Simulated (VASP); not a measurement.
# CoW (R-3m) in VASP: a series of runs, part 2 of 2

VASP 6.6.1. The steps go on from the part before.

## 3. Single point, PBE, collinear spin, typed start

This run uses another cell than the first one, of 12.63 Å³/atom, 0.931 times its volume.

Contents of INCAR:

```
SYSTEM = CoW
  ALGO = Normal
  EDIFF = 1E-6
  ENCUT = 520
  GGA = PE
  ISIF = 2
  ISMEAR = 0
  ISPIN = 2
  LASPH = .TRUE.
  LCHARG = .TRUE.
  LELF = .TRUE.
  LMAXMIX = 4
  LORBIT = 11
  LREAL = .FALSE.
  LVHAR = .TRUE.
  LWAVE = .FALSE.
  MAGMOM = 3 0
  NBANDS = 22
  NELM = 150
  PREC = Accurate
  SIGMA = 0.1
```

Contents of KPOINTS:

```
k-points
0
G
  6 6 6
  0 0 0
```

Contents of POSCAR:

```
CoW
1.0
    1.3179944783      0.7609444668      4.1980564864
   -1.3179944783      0.7609444668      4.1980564864
    0.0000000000     -1.5218889337      4.1980564864
Co W
1 1
Direct
    0.0000000000      0.0000000000      0.0000000000
    0.5000000000      0.5000000000      0.5000000000
```

Potentials or basis: VASP PAW PBE potentials, release 64 (Co, W_sv).

Command:

```bash
> cat potpaw_PBE.64/Co/POTCAR potpaw_PBE.64/W_sv/POTCAR > POTCAR
> mpirun -np 1 vasp_std > vasp.out
```

OUTCAR:

```text
SYSTEM = CoW
   EDIFF = 1E-6
   ENCUT = 520
   GGA = PE
   ISIF = 2
   ISMEAR = 0
   ISPIN = 2
   LASPH = .TRUE.
   LORBIT = 11
   LREAL = .FALSE.
   NELM = 150
   PREC = Accurate

 ion  position               nearest neighbor table
   1  0.000  0.000  0.000-   2 2.59   2 2.59   2 2.59   2 2.59   2 2.59   2 2.59
   2  0.500  0.500  0.500-   1 2.59   1 2.59   1 2.59   1 2.59   1 2.59   1 2.59

  LATTYP: Found a trigonal (rhomboedric) cell.
 ALAT       =     4.4654030265
 COS(alpha) =     0.8257648184

  Lattice vectors:

 A1 = (   1.3179944783,   0.7609444668,   4.1980564864)
 A2 = (  -1.3179944783,   0.7609444668,   4.1980564864)
 A3 = (   0.0000000000,  -1.5218889337,   4.1980564864)

Analysis of symmetry for initial positions (statically):
=====================================================================
 Subroutine PRICEL returns:
 Original cell was already a primitive cell.

 Routine SETGRP: Setting up the symmetry group for a
 trigonal (rhombohedral) supercell.

 Subroutine GETGRP returns: Found 12 space group operations
 (whereof 12 operations were pure point group operations)
[... 793 lines left out ...]
 k-point     1 :       0.0000    0.0000    0.0000
  band No.  band energies     occupation
      1     -62.2528      1.00000
      2     -26.6217      1.00000
      3     -25.6037      1.00000
      4     -25.6037      1.00000
      5       2.1095      1.00000
      6       5.8411      1.00000
[... 589 lines left out ...]
     21      29.7652      0.00000
     22      32.9453      0.00000

 [... further k-points ...]
[... 5 lines left out ...]
  --------------------------------------------------------------------------------------
  -------------------------------------------------------------------------------------
  Total        3.5713136      3.5713136      3.2422944      0.0000000     -0.0000000      0.0000000
  in kB      226.5022341    226.5022341    205.6349581      0.0000000     -0.0000000      0.0000000
  external PRESSURE =     219.5464754 kB  Pullay stress =       0.0000000 kB

 VOLUME and BASIS-vectors are now :
 -----------------------------------------------------------------------------
  energy-cutoff  :      520.00
  volume of cell :       25.26
      direct lattice vectors                 reciprocal lattice vectors
     1.317994478  0.760944467  4.198056486     0.379364260  0.219026058  0.079401822
    -1.317994478  0.760944467  4.198056486    -0.379364260  0.219026058  0.079401822
     0.000000000 -1.521888934  4.198056486     0.000000000 -0.438052115  0.079401822

 POSITION                                       TOTAL-FORCE (eV/Angst)
 -----------------------------------------------------------------------------------
      0.00000      0.00000      0.00000         0.000000      0.000000     -0.000000
      0.00000     -0.00000      6.29708        -0.000000     -0.000000      0.000000
 -----------------------------------------------------------------------------------
    total drift:                                0.000000     -0.000000      0.000000

  FREE ENERGIE OF THE ION-ELECTRON SYSTEM (eV)
  ---------------------------------------------------
  free  energy   TOTEN  =       -19.2591900728 eV

  energy  without entropy=      -19.2439731757  energy(sigma->0) =      -19.25158162

 total charge

# of ion       s       p       d       tot
------------------------------------------
    1        0.485   0.555   7.347   8.387
    2        2.460   6.355   3.525  12.339
--------------------------------------------------
tot          2.945   6.909  10.872  20.726

 magnetization (x)

# of ion       s       p       d       tot
------------------------------------------
    1       -0.000   0.000   0.000   0.000
    2        0.000   0.000   0.000   0.000
--------------------------------------------------
tot         -0.000   0.000   0.000   0.000
```

OSZICAR:

```text
N       E                     dE             d eps       ncg     rms          rms(c)
DAV:   1     0.183420406018E+03    0.18342E+03   -0.11792E+04  2936   0.129E+03
DAV:   2    -0.139570210267E+02   -0.19738E+03   -0.18909E+03  2936   0.344E+02
DAV:   3    -0.212384536267E+02   -0.72814E+01   -0.71540E+01  3238   0.712E+01
DAV:   4    -0.213396444197E+02   -0.10119E+00   -0.10114E+00  3196   0.794E+00
DAV:   5    -0.213430935589E+02   -0.34491E-02   -0.34490E-02  3378   0.151E+00    0.293E+01
DAV:   6    -0.346180200315E+02   -0.13275E+02   -0.11275E+02  3292   0.105E+02    0.366E+01
DAV:   7    -0.194146890248E+02    0.15203E+02   -0.24205E+01  3324   0.621E+01    0.108E+01
DAV:   8    -0.198764357785E+02   -0.46175E+00   -0.74583E+00  4218   0.213E+01    0.835E+00
DAV:   9    -0.192919079239E+02    0.58453E+00   -0.43037E+00  3634   0.161E+01    0.245E+00
DAV:  10    -0.192579309297E+02    0.33977E-01   -0.11275E-01  3884   0.298E+00    0.121E+00
DAV:  11    -0.192562680051E+02    0.16629E-02   -0.76223E-03  3954   0.597E-01    0.757E-01
DAV:  12    -0.192591414656E+02   -0.28735E-02   -0.16809E-02  3652   0.955E-01    0.350E-01
DAV:  13    -0.192593882827E+02   -0.24682E-03   -0.46406E-03  3820   0.544E-01    0.227E-01
DAV:  14    -0.192591917969E+02    0.19649E-03   -0.22124E-03  3700   0.393E-01    0.502E-02
DAV:  15    -0.192591962092E+02   -0.44123E-05   -0.75084E-05  3542   0.651E-02    0.258E-02
DAV:  16    -0.192591902109E+02    0.59983E-05   -0.11755E-05  3028   0.262E-02    0.123E-02
DAV:  17    -0.192591908938E+02   -0.68291E-06   -0.12899E-05  2770   0.267E-02    0.104E-02
DAV:  18    -0.192591900728E+02    0.82094E-06   -0.23672E-06  1650   0.136E-02
   1 F= -.19259190E+02 E0= -.19251582E+02  d E =-.152169E-01  mag=     0.0003
```

stdout:

```text
POSCAR found type information on POSCAR CoW
 POSCAR found :  2 types and       2 ions
 scaLAPACK will be used
 LDA part: xc-table for (Slater+PW92), standard interpolation
 POSCAR, INCAR and KPOINTS ok, starting setup
 FFT: planning ... GRIDC
 FFT: planning ... GRID_SOFT
 FFT: planning ... GRID
 WAVECAR not read
 entering main loop
```

Run time: 2.1 min. Hardware: 1 thread of Intel Xeon Platinum 8259CL at 2.50GHz (Skylake/Cascade Lake), shared host; peak memory 0.26 GiB.

What came out:

```
Free energy                                           : -19.2592 eV
Pressure                                              : 22.0 GPa
Band gap on the k mesh                                : none (metal or under the smearing width)
Net moment                                            : 0.00 μB per cell
Valence electrons inside the program's atomic spheres : Co 8.39; W 12.34
```

Caveat: the k mesh is coarse (spacing up to 0.47 Å⁻¹), so the values aren't converged; the starting moments collapsed, and a magnetic state may lie lower; so large a pressure means that the cell lies far from this level's equilibrium, or that cutoff or potentials fall short.
